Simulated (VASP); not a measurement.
All values below come from PBE GGA, VASP's PBE PAW potentials (set 64) (plane waves; VASP 6.6.1).

Input for VASP

### INCAR
```
SYSTEM=Pt(110) slab
PREC=Normal; ENCUT=400; LREAL=.FALSE.
LASPH=.TRUE.
EDIFF=1E-5; NELM=100; NELMIN=4
ALGO=Normal; LMAXMIX=6
ISMEAR=1; SIGMA=0.1
GGA=PE
IBRION=2; NSW=50; ISIF=2
EDIFFG=-0.03
LWAVE=.TRUE.; LCHARG=.FALSE.
DIPOL=0.5 0.5 0.5
LDIPOL=.TRUE.; IDIPOL=3
```

File KPOINTS:
```
K-points
0
Gamma
 10 7 1
0 0 0
```

POSCAR:
```
Pt(110) slab
1
    2.8048974085     0.0000000000     0.0000000000
    0.0000000000     3.9667233584    -0.0000000000
   -0.0000000000    -0.0000000000    26.3983759716
Pt
8
Direct
  0.0000000000   0.0000000000   0.3140580000
  0.5000000000   0.5000000000   0.3671840000
  0.0000000000   0.0000000000   0.4203110000
  0.5000000000   0.5000000000   0.4734370000
  0.0000000000   0.0000000000   0.5265630000
  0.5000000000   0.5000000000   0.5796890000
  0.0000000000   0.0000000000   0.6328160000
  0.5000000000   0.5000000000   0.6859420000
```

POTCAR, in this order: Pt (PBE.64 set). Program: vasp_std.

The resulting files:

**OSZICAR**
```
...
DAV:   4    -0.460821188484E+02    0.14107E-01   -0.98576E-02  2752   0.196E+00    0.154E+00
DAV:   5    -0.460690594098E+02    0.13059E-01   -0.28335E-02  2624   0.996E-01    0.636E-01
DAV:   6    -0.460687667883E+02    0.29262E-03   -0.11928E-02  2656   0.495E-01    0.304E-01
DAV:   7    -0.460680595183E+02    0.70727E-03   -0.37551E-03  2592   0.357E-01    0.206E-01
DAV:   8    -0.460678804517E+02    0.17907E-03   -0.10192E-03  2648   0.185E-01    0.158E-01
DAV:   9    -0.460677441576E+02    0.13629E-03   -0.28666E-04  2584   0.926E-02    0.111E-01
DAV:  10    -0.460677104323E+02    0.33725E-04   -0.71334E-05  2424   0.466E-02    0.683E-02
DAV:  11    -0.460676881148E+02    0.22318E-04   -0.63690E-05  1688   0.463E-02    0.117E-02
DAV:  12    -0.460676881454E+02   -0.30650E-07   -0.84987E-06  1312   0.169E-02
   2 F= -.46067688E+02 E0= -.46064223E+02  d E =-.127166E+00
       N       E                     dE             d eps       ncg     rms          rms(c)
DAV:   1    -0.460390487818E+02    0.28639E-01   -0.10315E+02  2304   0.372E+01    0.215E+00
DAV:   2    -0.469331337766E+02   -0.89408E+00   -0.42823E+00  2648   0.111E+01    0.103E+01
DAV:   3    -0.462192929418E+02    0.71384E+00   -0.12225E+00  2640   0.666E+00    0.326E+00
DAV:   4    -0.461756187378E+02    0.43674E-01   -0.28459E-01  2728   0.343E+00    0.243E+00
DAV:   5    -0.461422217521E+02    0.33397E-01   -0.78827E-02  2608   0.170E+00    0.976E-01
DAV:   6    -0.461423444442E+02   -0.12269E-03   -0.30007E-02  2624   0.842E-01    0.579E-01
DAV:   7    -0.461405491478E+02    0.17953E-02   -0.10016E-02  2576   0.629E-01    0.374E-01
DAV:   8    -0.461398586762E+02    0.69047E-03   -0.36475E-03  2616   0.354E-01    0.254E-01
DAV:   9    -0.461394086133E+02    0.45006E-03   -0.91209E-04  2576   0.166E-01    0.173E-01
DAV:  10    -0.461393154012E+02    0.93212E-04   -0.23144E-04  2800   0.875E-02    0.116E-01
DAV:  11    -0.461392569126E+02    0.58489E-04   -0.15619E-04  2512   0.754E-02    0.280E-02
DAV:  12    -0.461392525476E+02    0.43650E-05   -0.14768E-05  1368   0.235E-02
   3 F= -.46139253E+02 E0= -.46136714E+02  d E =-.198730E+00
       N       E                     dE             d eps       ncg     rms          rms(c)
DAV:   1    -0.461392234372E+02    0.33475E-04   -0.15962E-01  2320   0.146E+00    0.909E-02
DAV:   2    -0.461408010856E+02   -0.15776E-02   -0.75382E-03  2672   0.461E-01    0.466E-01
DAV:   3    -0.461394952742E+02    0.13058E-02   -0.23720E-03  2680   0.277E-01    0.141E-01
DAV:   4    -0.461394116321E+02    0.83642E-04   -0.44428E-04  2768   0.120E-01    0.914E-02
DAV:   5    -0.461393700308E+02    0.41601E-04   -0.18963E-04  2608   0.907E-02    0.327E-02
DAV:   6    -0.461393721036E+02   -0.20727E-05   -0.21153E-05  1384   0.240E-02
   4 F= -.46139372E+02 E0= -.46136820E+02  d E =-.198850E+00
       N       E                     dE             d eps       ncg     rms          rms(c)
DAV:   1    -0.461412018563E+02   -0.18318E-02   -0.18223E+00  2304   0.501E+00    0.168E-01
DAV:   2    -0.461443275244E+02   -0.31257E-02   -0.25451E-02  2472   0.818E-01    0.408E-01
DAV:   3    -0.461435228158E+02    0.80471E-03   -0.72786E-03  2712   0.465E-01    0.209E-01
DAV:   4    -0.461431850214E+02    0.33779E-03   -0.98740E-04  2640   0.170E-01    0.845E-02
DAV:   5    -0.461431411507E+02    0.43871E-04   -0.35193E-04  2632   0.107E-01    0.583E-02
DAV:   6    -0.461431436708E+02   -0.25201E-05   -0.23407E-04  2584   0.814E-02    0.578E-02
DAV:   7    -0.461431207924E+02    0.22878E-04   -0.11730E-04  1784   0.618E-02    0.204E-02
DAV:   8    -0.461431195369E+02    0.12556E-05   -0.98570E-06  1352   0.207E-02
   5 F= -.46143120E+02 E0= -.46140552E+02  d E =-.374743E-02
       N       E                     dE             d eps       ncg     rms          rms(c)
DAV:   1    -0.461427185720E+02    0.40222E-03   -0.13033E+00  2304   0.423E+00    0.140E-01
DAV:   2    -0.461448481866E+02   -0.21296E-02   -0.17873E-02  2472   0.682E-01    0.317E-01
DAV:   3    -0.461444035695E+02    0.44462E-03   -0.48260E-03  2736   0.376E-01    0.183E-01
DAV:   4    -0.461441482315E+02    0.25534E-03   -0.68913E-04  2632   0.140E-01    0.672E-02
DAV:   5    -0.461441357964E+02    0.12435E-04   -0.32975E-04  2648   0.102E-01    0.630E-02
DAV:   6    -0.461441277854E+02    0.80110E-05   -0.15845E-04  2576   0.774E-02    0.500E-02
DAV:   7    -0.461441113312E+02    0.16454E-04   -0.88362E-05  1584   0.522E-02    0.175E-02
DAV:   8    -0.461441095966E+02    0.17347E-05   -0.96278E-06  1280   0.155E-02
   6 F= -.46144110E+02 E0= -.46141495E+02  d E =-.473749E-02
       N       E                     dE             d eps       ncg     rms          rms(c)
DAV:   1    -0.461444776803E+02   -0.36635E-03   -0.48015E-01  2304   0.258E+00    0.110E-01
DAV:   2    -0.461450800474E+02   -0.60237E-03   -0.56621E-03  2488   0.393E-01    0.144E-01
DAV:   3    -0.461450313519E+02    0.48696E-04   -0.52327E-04  2680   0.130E-01    0.640E-02
DAV:   4    -0.461452145090E+02   -0.18316E-03   -0.13670E-03  2712   0.192E-01    0.198E-01
DAV:   5    -0.461449735207E+02    0.24099E-03   -0.56570E-04  2704   0.130E-01    0.636E-02
DAV:   6    -0.461449670430E+02    0.64777E-05   -0.16803E-04  2680   0.668E-02    0.303E-02
DAV:   7    -0.461449610448E+02    0.59982E-05   -0.26308E-05  1352   0.308E-02
   7 F= -.46144961E+02 E0= -.46142307E+02  d E =-.851448E-03
       N       E                     dE             d eps       ncg     rms          rms(c)
DAV:   1    -0.461438054450E+02    0.11616E-02   -0.17692E+00  2304   0.496E+00    0.216E-01
DAV:   2    -0.461460440521E+02   -0.22386E-02   -0.21069E-02  2464   0.756E-01    0.285E-01
DAV:   3    -0.461458547790E+02    0.18927E-03   -0.19517E-03  2672   0.253E-01    0.122E-01
DAV:   4    -0.461466215292E+02   -0.76675E-03   -0.53949E-03  2704   0.382E-01    0.400E-01
DAV:   5    -0.461456452650E+02    0.97626E-03   -0.21863E-03  2744   0.257E-01    0.130E-01
DAV:   6    -0.461456045439E+02    0.40721E-04   -0.64463E-04  2736   0.132E-01    0.571E-02
DAV:   7    -0.461455817682E+02    0.22776E-04   -0.10430E-04  2104   0.595E-02    0.201E-02
DAV:   8    -0.461455795157E+02    0.22525E-05   -0.92426E-06  1288   0.202E-02
   8 F= -.46145580E+02 E0= -.46142838E+02  d E =-.146992E-02
       N       E                     dE             d eps       ncg     rms          rms(c)
DAV:   1    -0.461457540463E+02   -0.17228E-03   -0.36633E-01  2304   0.220E+00    0.110E-01
DAV:   2    -0.461465448434E+02   -0.79080E-03   -0.64167E-03  2600   0.404E-01    0.217E-01
DAV:   3    -0.461463593733E+02    0.18547E-03   -0.31989E-03  2704   0.311E-01    0.187E-01
DAV:   4    -0.461461748752E+02    0.18450E-03   -0.56991E-04  2616   0.142E-01    0.765E-02
DAV:   5    -0.461461278874E+02    0.46988E-04   -0.17346E-04  2608   0.750E-02    0.248E-02
DAV:   6    -0.461461369085E+02   -0.90210E-05   -0.50852E-05  1992   0.395E-02
   9 F= -.46146137E+02 E0= -.46143393E+02  d E =-.557393E-03
       N       E                     dE             d eps       ncg     rms          rms(c)
DAV:   1    -0.461440384876E+02    0.20894E-02   -0.25215E+00  2304   0.578E+00    0.291E-01
DAV:   2    -0.461485335027E+02   -0.44950E-02   -0.40081E-02  2568   0.101E+00    0.444E-01
DAV:   3    -0.461486091711E+02   -0.75668E-04   -0.20189E-02  2648   0.769E-01    0.546E-01
DAV:   4    -0.461469001389E+02    0.17090E-02   -0.50336E-03  2608   0.417E-01    0.193E-01
DAV:   5    -0.461465917590E+02    0.30838E-03   -0.11474E-03  2632   0.190E-01    0.655E-02
DAV:   6    -0.461466251153E+02   -0.33356E-04   -0.30641E-04  2656   0.959E-02    0.640E-02
DAV:   7    -0.461466037774E+02    0.21338E-04   -0.12709E-04  2584   0.809E-02    0.346E-02
DAV:   8    -0.461465900411E+02    0.13736E-04   -0.54346E-05  1608   0.452E-02    0.175E-02
DAV:   9    -0.461465891418E+02    0.89935E-06   -0.11437E-05  1256   0.170E-02
  10 F= -.46146589E+02 E0= -.46143844E+02  d E =-.100963E-02
```

File OUTCAR:
```
------------------------ aborting loop because EDIFF is reached ----------------------------------------
  FORCE on cell =-STRESS in cart. coord.  units (eV):
  Direction    XX          YY          ZZ          XY          YZ          ZX
  --------------------------------------------------------------------------------------
  Total       -4.9659824      0.1383783      0.0413981      0.0000000      0.0000000      0.0000000
  in kB      -27.0887927      0.7548356      0.2258214      0.0000000      0.0000000      0.0000000
  external PRESSURE =      -8.7027119 kB  Pullay stress =       0.0000000 kB
  volume of cell :      293.71
      direct lattice vectors                 reciprocal lattice vectors
     2.804897409  0.000000000  0.000000000     0.356519278  0.000000000  0.000000000
     0.000000000  3.966723358  0.000000000     0.000000000  0.252097237  0.000000000
     0.000000000  0.000000000 26.398375972     0.000000000  0.000000000  0.037881118
 POSITION                                       TOTAL-FORCE (eV/Angst)
 -----------------------------------------------------------------------------------
      0.00000      0.00000      8.43027         0.000000      0.000000     -0.019747
      1.40245      1.98336      9.60725         0.000000      0.000000      0.003792
      0.00000      0.00000     11.12103         0.000000      0.000000      0.001362
      1.40245      1.98336     12.50046         0.000000      0.000000     -0.005212
      0.00000      0.00000     13.89792         0.000000      0.000000      0.005212
      1.40245      1.98336     15.27735         0.000000      0.000000     -0.001362
      0.00000      0.00000     16.79113         0.000000      0.000000     -0.003792
      1.40245      1.98336     17.96810         0.000000      0.000000      0.019747
 -----------------------------------------------------------------------------------
    total drift:                                0.000000      0.000000      0.000000
  FREE ENERGIE OF THE ION-ELECTRON SYSTEM (eV)
  ---------------------------------------------------
  free  energy   TOTEN  =       -46.1465891418 eV

  energy  without entropy=      -46.1383537195  energy(sigma->0) =      -46.14384400

 reached required accuracy - stopping structural energy minimisation
```
(Selected blocks of OUTCAR.)

**CONTCAR**
```
Pt(110) slab
   1.00000000000000
     2.8048974085000000    0.0000000000000000    0.0000000000000000
     0.0000000000000000    3.9667233583999999    0.0000000000000000
     0.0000000000000000    0.0000000000000000   26.3983759716000002
  Pt
     8
Direct
     0.0000000000000000    0.0000000000000000    0.3193481323991256
     0.5000000000000000    0.5000000000000000    0.3639333032927786
     0.0000000000000000    0.0000000000000000    0.4212769836095838
     0.5000000000000000    0.5000000000000000    0.4735313817559086
     0.0000000000000000    0.0000000000000000    0.5264686182440914
     0.5000000000000000    0.5000000000000000    0.5787230163904161
     0.0000000000000000    0.0000000000000000    0.6360666967072215
     0.5000000000000000    0.5000000000000000    0.6806518676008743
```

The cell is a thin slab with vacuum, built from Pt (fcc): (110) face.
